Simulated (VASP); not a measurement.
Input:

```yaml
crystal:
  lattice:
    - [5.66866, 0.00000, 0.00000]
    - [0.00000, 4.00835, 0.00000]
    - [0.00000, 0.00000, 27.12803]
  atoms:
    - { symbol: Be, position: [0.94399, 0.00000, 0.66723] }
    - { symbol: Be, position: [0.51653, 0.50000, 0.61403] }
    - { symbol: Be, position: [0.01453, 0.00000, 0.53602] }
    - { symbol: Be, position: [0.51453, 0.50000, 0.46398] }
    - { symbol: Be, position: [0.01653, 0.00000, 0.38597] }
    - { symbol: Be, position: [0.44399, 0.50000, 0.33277] }
    - { symbol: Te, position: [0.26576, 0.00000, 0.61059] }
    - { symbol: Te, position: [0.74648, 0.50000, 0.69123] }
    - { symbol: Te, position: [0.26271, 0.00000, 0.46185] }
    - { symbol: Te, position: [0.76271, 0.50000, 0.53815] }
    - { symbol: Te, position: [0.24648, 0.00000, 0.30877] }
    - { symbol: Te, position: [0.76576, 0.50000, 0.38941] }
```

The numbers are results of PBE GGA, VASP's PBE PAW potentials (set 64) (plane waves; VASP), not measurements. Settings: PREC = Normal, 400 eV cut-off, 4×5×1 Γ-centred mesh, Gaussian smearing of 0.050 eV, potentials Be Te.

### Question
Estimate the energy per atom (σ→0).

### Answer

```json
{
  "energy per atom (σ→0)": "-3714 meV/atom"
}
```

Total energies compare only between runs with the same potentials, cut-off and functional.

The cell is a thin slab with vacuum, built from BeTe (zinc blende): (110) face.
